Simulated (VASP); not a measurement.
These are PBE GGA, VASP's PBE PAW potentials (set 64) (plane waves; VASP) values and carry that method's errors.

VASP input:

File KPOINTS:
```
Regular mesh
0
Gamma
 8 8 5
0 0 0
```

POSCAR:
```
GaN
1
    1.5945547734    -2.7618498444     0.0000000000
    1.5945547734     2.7618498444     0.0000000000
    0.0000000000     0.0000000000     5.1930391992
Ga N
2 2
Direct
  0.6666670000   0.3333330000   0.5000553221
  0.3333330000   0.6666670000   0.0000553221
  0.6666670000   0.3333330000   0.8769446779
  0.3333330000   0.6666670000   0.3769446779
```

**INCAR**
```
! general
SYSTEM =GaN
PREC   =Accurate
ENCUT  =620
LREAL  =.False.
LASPH  =.True.

! electronic loop
EDIFF  =1E-6
NELM   =100
ALGO   =Normal
LMAXMIX=4

! smearing
ISMEAR =0
SIGMA  =0.05

! functional
GGA    =PE

! ions
IBRION =2
NSW    =40
ISIF   =3
EDIFFG =-0.02
PSTRESS=100

! output
LWAVE  =.False.
LCHARG =.False.
```

POTCAR, in this order: Ga_d N (PBE.64 set). Program: vasp_std.

Output

**OUTCAR**
```
 ion  position               nearest neighbor table
   1  0.667  0.333  0.500-   4 1.95   4 1.95   4 1.95   3 1.96
   2  0.333  0.667  0.000-   3 1.95   3 1.95   3 1.95   4 1.96
   3  0.667  0.333  0.877-   2 1.95   2 1.95   2 1.95   1 1.96
   4  0.333  0.667  0.377-   1 1.95   1 1.95   1 1.95   2 1.96
  LATTYP: Found a hexagonal cell.
 ALAT       =     3.1891095134
 C/A-ratio  =     1.6283665322
 Subroutine PRICEL returns:
 Original cell was already a primitive cell.
 Subroutine GETGRP returns: Found 12 space group operations
The static configuration has the point symmetry C_3v.
 The point group associated with its full space group is C_6v.
The dynamic configuration has the point symmetry C_3v.
 Subroutine INISYM returns: Found 12 space group operations
 Subroutine IBZKPT returns following result:
 Found     30 irreducible k-points:

 Following reciprocal coordinates:
            Coordinates               Weight
  0.000000  0.000000  0.000000      1.000000
  0.125000 -0.000000  0.000000      6.000000
  0.250000 -0.000000  0.000000      6.000000
  0.375000 -0.000000  0.000000      6.000000
  0.500000 -0.000000  0.000000      3.000000
  0.125000  0.125000  0.000000      6.000000
  0.250000  0.125000  0.000000     12.000000
  0.375000  0.125000  0.000000     12.000000
  0.250000  0.250000  0.000000      6.000000
  0.375000  0.250000  0.000000      6.000000
  0.000000  0.000000  0.200000      2.000000
  0.125000 -0.000000  0.200000     12.000000
  0.250000 -0.000000  0.200000     12.000000
  0.375000 -0.000000  0.200000     12.000000
  0.500000 -0.000000  0.200000      6.000000
  0.125000  0.125000  0.200000     12.000000
  0.250000  0.125000  0.200000     24.000000
  0.375000  0.125000  0.200000     24.000000
  0.250000  0.250000  0.200000     12.000000
  0.375000  0.250000  0.200000     12.000000
  0.000000  0.000000  0.400000      2.000000
  0.125000 -0.000000  0.400000     12.000000
  0.250000 -0.000000  0.400000     12.000000
  0.375000 -0.000000  0.400000     12.000000
  0.500000 -0.000000  0.400000      6.000000
  0.125000  0.125000  0.400000     12.000000
  0.250000  0.125000  0.400000     24.000000
  0.375000  0.125000  0.400000     24.000000
  0.250000  0.250000  0.400000     12.000000
  0.375000  0.250000  0.400000     12.000000
   k-points           NKPTS =     30   k-points in BZ     NKDIM =     30   number of bands    NBANDS=     22
   number of dos      NEDOS =    301   number of ions     NIONS =      4
   total plane-waves  NPLWV =  32928
   dimension x,y,z NGX =    28 NGY =   28 NGZ =   42
   dimension x,y,z NGXF=    56 NGYF=   56 NGZF=   84
   ions per type =               2   2
   PREC   = accura    normal or accurate (medium, high low for compatibility)
   ISTART =      0    job   : 0-new  1-cont  2-samecut
   ICHARG =      2    charge: 1-file 2-atom 10-const
   ISPIN  =      1    spin polarized calculation?
   LNONCOLLINEAR =      F non collinear calculations
   LSORBIT =      F    spin-orbit coupling
   INIWAV =      1    electr: 0-lowe 1-rand  2-diag
   ENCUT  =  620.0 eV  45.57 Ry    6.75 a.u.   6.47  6.47 10.54*2*pi/ulx,y,z
   NELM   =    100;   NELMIN=  2; NELMDL= -5     # of ELM steps
   EDIFF  = 0.1E-05   stopping-criterion for ELM
   LREAL  =      F    real-space projection
   NLSPLINE    = F    spline interpolate recip. space projectors
   LMAXMIX     =    4 max onsite mixed and CHGCAR
   VOSKOWN=      0    Vosko Wilk Nusair interpolation
   EDIFFG = -.2E-01   stopping-criterion for IOM
   NSW    =     40    number of steps for IOM
   NBLOCK =      1;   KBLOCK =     40    inner block; outer block
   IBRION =      2    ionic relax: 0-MD 1-quasi-New 2-CG
   NFREE  =      1    steps in history (QN), initial steepest desc. (CG)
...
```

### OSZICAR
```
       N       E                     dE             d eps       ncg     rms          rms(c)
DAV:   1     0.301536060285E+03    0.30154E+03   -0.20573E+04  1360   0.339E+03
DAV:   2     0.120691964774E+02   -0.28947E+03   -0.28009E+03  1456   0.576E+02
DAV:   3    -0.267420505319E+02   -0.38811E+02   -0.38479E+02  1536   0.169E+02
DAV:   4    -0.283018003145E+02   -0.15597E+01   -0.15560E+01  1824   0.360E+01
DAV:   5    -0.283257423929E+02   -0.23942E-01   -0.23934E-01  1466   0.425E+00    0.109E+01
DAV:   6    -0.241944428507E+02    0.41313E+01   -0.15309E+01  2376   0.587E+01    0.305E+00
DAV:   7    -0.243332799804E+02   -0.13884E+00   -0.18889E+00  1428   0.124E+01    0.270E+00
DAV:   8    -0.243358916521E+02   -0.26117E-02   -0.31618E-01  2068   0.932E+00    0.934E-01
DAV:   9    -0.243093298018E+02    0.26562E-01   -0.13288E-01  2376   0.631E+00    0.338E-01
DAV:  10    -0.243104147980E+02   -0.10850E-02   -0.72505E-03  1594   0.963E-01    0.152E-01
DAV:  11    -0.243103697346E+02    0.45063E-04   -0.14532E-03  2054   0.750E-01    0.197E-02
DAV:  12    -0.243103847184E+02   -0.14984E-04   -0.17412E-04  1466   0.110E-01    0.130E-02
DAV:  13    -0.243103846323E+02    0.86149E-07   -0.16082E-05  1812   0.925E-02    0.289E-03
DAV:  14    -0.243103850313E+02   -0.39901E-06   -0.51654E-06  1538   0.183E-02
   1 F= -.21455553E+02 E0= -.21455553E+02  d E =-.214556E+02
       N       E                     dE             d eps       ncg     rms          rms(c)
DAV:   1    -0.249257843228E+02   -0.61540E+00   -0.10966E+01  1630   0.758E+01    0.548E+00
DAV:   2    -0.243384567324E+02    0.58733E+00   -0.15372E+00  1864   0.335E+01    0.256E+00
DAV:   3    -0.241754238214E+02    0.16303E+00   -0.30351E-01  2104   0.120E+01    0.567E-01
DAV:   4    -0.241687079080E+02    0.67159E-02   -0.37298E-02  1338   0.196E+00    0.420E-01
DAV:   5    -0.241603249454E+02    0.83830E-02   -0.95052E-03  2114   0.941E-01    0.135E-01
DAV:   6    -0.241592160925E+02    0.11089E-02   -0.19302E-03  1624   0.550E-01    0.293E-02
DAV:   7    -0.241592176355E+02   -0.15429E-05   -0.45555E-05  1502   0.633E-02    0.337E-02
DAV:   8    -0.241592193390E+02   -0.17035E-05   -0.56751E-05  1836   0.852E-02    0.120E-02
DAV:   9    -0.241592182172E+02    0.11218E-05   -0.76576E-06  1764   0.347E-02    0.244E-02
DAV:  10    -0.241592165432E+02    0.16739E-05   -0.30849E-06  1330   0.173E-02    0.155E-02
DAV:  11    -0.241592162662E+02    0.27701E-06   -0.11176E-06   734   0.124E-02
   2 F= -.21450112E+02 E0= -.21450112E+02  d E =0.544093E-02
       N       E                     dE             d eps       ncg     rms          rms(c)
DAV:   1    -0.244660983174E+02   -0.30688E+00   -0.32179E+00  1632   0.437E+01    0.280E+00
DAV:   2    -0.243115195815E+02    0.15458E+00   -0.38134E-01  1892   0.163E+01    0.138E+00
DAV:   3    -0.242629776413E+02    0.48542E-01   -0.10660E-01  2076   0.798E+00    0.265E-01
DAV:   4    -0.242615622256E+02    0.14154E-02   -0.14156E-02  1326   0.113E+00    0.241E-01
DAV:   5    -0.242603768141E+02    0.11854E-02   -0.83565E-04  1964   0.261E-01    0.179E-01
DAV:   6    -0.242588870522E+02    0.14898E-02   -0.16213E-03  1858   0.581E-01    0.218E-02
DAV:   7    -0.242588862717E+02    0.78055E-06   -0.68984E-05  1742   0.860E-02    0.128E-02
DAV:   8    -0.242588860013E+02    0.27039E-06   -0.10846E-05  1902   0.295E-02    0.662E-03
DAV:   9    -0.242588860167E+02   -0.15369E-07   -0.47209E-07   858   0.225E-02
   3 F= -.21473407E+02 E0= -.21473407E+02  d E =-.178537E-01
```

### OUTCAR
```
------------------------ aborting loop because EDIFF is reached ----------------------------------------
  FORCE on cell =-STRESS in cart. coord.  units (eV):
  Direction    XX          YY          ZZ          XY          YZ          ZX
  --------------------------------------------------------------------------------------
  Total        2.7831831      2.7831830      2.7953922      0.0000000      0.0000000      0.0000000
  in kB       99.9175745     99.9175717    100.3558867      0.0000000      0.0000000      0.0000000
  external PRESSURE =       0.0636776 kB  Pullay stress =     100.0000000 kB
  volume of cell :       44.63
      direct lattice vectors                 reciprocal lattice vectors
     1.581466305 -2.739179952  0.000000000     0.316162285 -0.182536383  0.000000000
     1.581466305  2.739179952  0.000000000     0.316162285  0.182536383  0.000000000
     0.000000000  0.000000000  5.151099903     0.000000000  0.000000000  0.194133296
  FREE ENERGIE OF THE ION-ELECTRON SYSTEM (eV)
  ---------------------------------------------------
  free  energy   TOTEN  =       -24.2588860167 eV

  energy  without entropy=      -24.2588860167  energy(sigma->0) =      -24.25888602
  enthalpy is  TOTEN    =       -21.4734069830 eV   P V=        2.7854790336

 reached required accuracy - stopping structural energy minimisation
```
(Selected blocks of OUTCAR.)

CONTCAR:
```
GaN
   1.00000000000000
     1.5814663053030724   -2.7391799523601148    0.0000000000000000
     1.5814663053030724    2.7391799523601148    0.0000000000000000
     0.0000000000000000    0.0000000000000000    5.1510999025121160
  Ga              N
     2     2
Direct
     0.6666669999999968    0.3333330000000032    0.5000978044855462
     0.3333330000000032    0.6666669999999968    0.0000978044855462
     0.6666669999999968    0.3333330000000032    0.8769021955144563
     0.3333330000000032    0.6666669999999968    0.3769021955144563
```

Energy and stress use the plane-wave basis of the starting cell.

The compound is GaN in the wurtzite structure. This run relaxes it under an external pressure of 10 GPa. Symmetry was kept, so distortions that lower it aren't found.
